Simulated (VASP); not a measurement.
Output of a VASP run:

**OSZICAR**
```
...
DAV:   1    -0.636505392748E+01   -0.59508E-02   -0.49955E-01   816   0.500E+00    0.539E-01
DAV:   2    -0.636110287170E+01    0.39511E-02   -0.14255E-02   845   0.112E+00    0.241E-01
DAV:   3    -0.635953157922E+01    0.15713E-02   -0.17868E-03   926   0.344E-01    0.138E-01
DAV:   4    -0.635917061005E+01    0.36097E-03   -0.66982E-04   939   0.211E-01    0.364E-02
DAV:   5    -0.635917146191E+01   -0.85185E-06   -0.49824E-05   921   0.630E-02    0.214E-02
DAV:   6    -0.635917263253E+01   -0.11706E-05   -0.37022E-06   950   0.159E-02    0.745E-03
DAV:   7    -0.635917291892E+01   -0.28639E-06   -0.63016E-07   982   0.822E-03    0.191E-03
DAV:   8    -0.635917292399E+01   -0.50700E-08   -0.76070E-08   542   0.183E-03
   8 F= -.57259743E+01 E0= -.57259743E+01  d E =-.139359E-02
       N       E                     dE             d eps       ncg     rms          rms(c)
DAV:   1    -0.636818904378E+01   -0.90161E-02   -0.85787E-01   816   0.657E+00    0.707E-01
DAV:   2    -0.636138142052E+01    0.68076E-02   -0.24574E-02   845   0.147E+00    0.316E-01
DAV:   3    -0.635868754538E+01    0.26939E-02   -0.30711E-03   926   0.457E-01    0.181E-01
DAV:   4    -0.635807590919E+01    0.61164E-03   -0.11421E-03   925   0.277E-01    0.475E-02
DAV:   5    -0.635807727183E+01   -0.13626E-05   -0.84404E-05   918   0.818E-02    0.278E-02
DAV:   6    -0.635807909273E+01   -0.18209E-05   -0.60400E-06   931   0.201E-02    0.971E-03
DAV:   7    -0.635807951916E+01   -0.42642E-06   -0.10198E-06   976   0.106E-02    0.249E-03
DAV:   8    -0.635807952771E+01   -0.85520E-08   -0.12186E-07   598   0.224E-03
   9 F= -.57266576E+01 E0= -.57266576E+01  d E =-.207694E-02
       N       E                     dE             d eps       ncg     rms          rms(c)
DAV:   1    -0.636502738526E+01   -0.69479E-02   -0.29311E-01   862   0.535E+00    0.757E-01
DAV:   2    -0.635473353854E+01    0.10294E-01   -0.26381E-02   859   0.209E+00    0.278E-01
DAV:   3    -0.635321379363E+01    0.15197E-02   -0.34389E-03   902   0.490E-01    0.226E-01
DAV:   4    -0.635292581831E+01    0.28798E-03   -0.56241E-04   861   0.150E-01    0.598E-02
DAV:   5    -0.635291179853E+01    0.14020E-04   -0.10910E-04   863   0.125E-01    0.451E-02
DAV:   6    -0.635291368109E+01   -0.18826E-05   -0.16793E-05   941   0.432E-02    0.602E-03
DAV:   7    -0.635291268421E+01    0.99688E-06   -0.22831E-06   898   0.114E-02    0.589E-03
DAV:   8    -0.635291265470E+01    0.29506E-07   -0.24620E-07   849   0.427E-03
  10 F= -.57262957E+01 E0= -.57262957E+01  d E =0.361867E-03
       N       E                     dE             d eps       ncg     rms          rms(c)
DAV:   1    -0.636283564006E+01   -0.99230E-02   -0.14772E-01   854   0.383E+00    0.548E-01
DAV:   2    -0.635770202810E+01    0.51336E-02   -0.13014E-02   859   0.146E+00    0.204E-01
DAV:   3    -0.635693280566E+01    0.76922E-03   -0.16602E-03   912   0.343E-01    0.166E-01
DAV:   4    -0.635676290342E+01    0.16990E-03   -0.28784E-04   848   0.103E-01    0.447E-02
DAV:   5    -0.635675253566E+01    0.10368E-04   -0.58886E-05   864   0.882E-02    0.300E-02
DAV:   6    -0.635675235364E+01    0.18202E-06   -0.91985E-06   938   0.327E-02    0.464E-03
DAV:   7    -0.635675240745E+01   -0.53811E-07   -0.10518E-06   859   0.714E-03    0.391E-03
DAV:   8    -0.635675251557E+01   -0.10813E-06   -0.11329E-07   659   0.279E-03    0.632E-04
DAV:   9    -0.635675250704E+01    0.85333E-08   -0.97023E-09   416   0.856E-04
  11 F= -.57267285E+01 E0= -.57267285E+01  d E =-.709054E-04
```

OUTCAR:
```
------------------------ aborting loop because EDIFF is reached ----------------------------------------
  FORCE on cell =-STRESS in cart. coord.  units (eV):
  Direction    XX          YY          ZZ          XY          YZ          ZX
  --------------------------------------------------------------------------------------
  Total        0.6346160      0.6346161      0.6277573      0.0000000      0.0000000      0.0000000
  in kB       10.0728857     10.0728878      9.9640220      0.0000000      0.0000000      0.0000000
  external PRESSURE =       0.0365985 kB  Pullay stress =      10.0000000 kB
  volume of cell :      100.94
      direct lattice vectors                 reciprocal lattice vectors
     2.091583801 -3.622729790  0.000000000     0.239053295 -0.138017470  0.000000000
     2.091583801  3.622729790 -0.000000000     0.239053295  0.138017470 -0.000000000
     0.000000000  0.000000000  6.660801047    -0.000000000  0.000000000  0.150132093
  FREE ENERGIE OF THE ION-ELECTRON SYSTEM (eV)
  ---------------------------------------------------
  free  energy   TOTEN  =        -6.3567525070 eV

  energy  without entropy=       -6.3567525070  energy(sigma->0) =       -6.35675251
  enthalpy is  TOTEN    =        -5.7267285165 eV   P V=        0.6300239905

 reached required accuracy - stopping structural energy minimisation
```
(Selected blocks of OUTCAR.)

**POSCAR**
```
CdI2
1
    2.1107182098    -3.6558714641     0.0000000000
    2.1107182098     3.6558714641     0.0000000000
    0.0000000000     0.0000000000     6.8535894882
Cd I
1 2
Direct
  1.0000000000   0.0000000000   0.0000000000
  0.3333330000   0.6666670000   0.2485938320
  0.6666670000   0.3333330000   0.7514061680
```

Task: Write an INCAR and KPOINTS that could have produced this output.

Result: Several could match; the one computed here: the input of the run itself, PBEsol GGA, plane waves, VASP's PBE PAW potentials (set 64).

**INCAR**
```
ALGO=Normal
EDIFF=1E-7
EDIFFG=-0.01
ENCUT=480
GGA=PS
IBRION=2
ISIF=3
ISMEAR=0
LASPH=T
LCHARG=F
LMAXMIX=4
LREAL=F
LWAVE=F
NELM=100
NSW=40
PREC=Accurate
PSTRESS=10
SIGMA=0.05
SYSTEM=CdI2
```

File KPOINTS:
```
Automatic mesh
0
Gamma
6 6 4
0 0 0
```

POTCAR, in this order: Cd I (PBE.64 set). Program: vasp_std.

Energy and stress use the plane-wave basis of the starting cell. Without a dispersion term in the relaxation, distances and binding between the weakly bound layers, chains or molecules are unreliable, and so is what depends on them.

The compound is CdI2 in the 1T layered structure. This run relaxes it under an external pressure of 1 GPa. Symmetry was kept, so distortions that lower it aren't found.
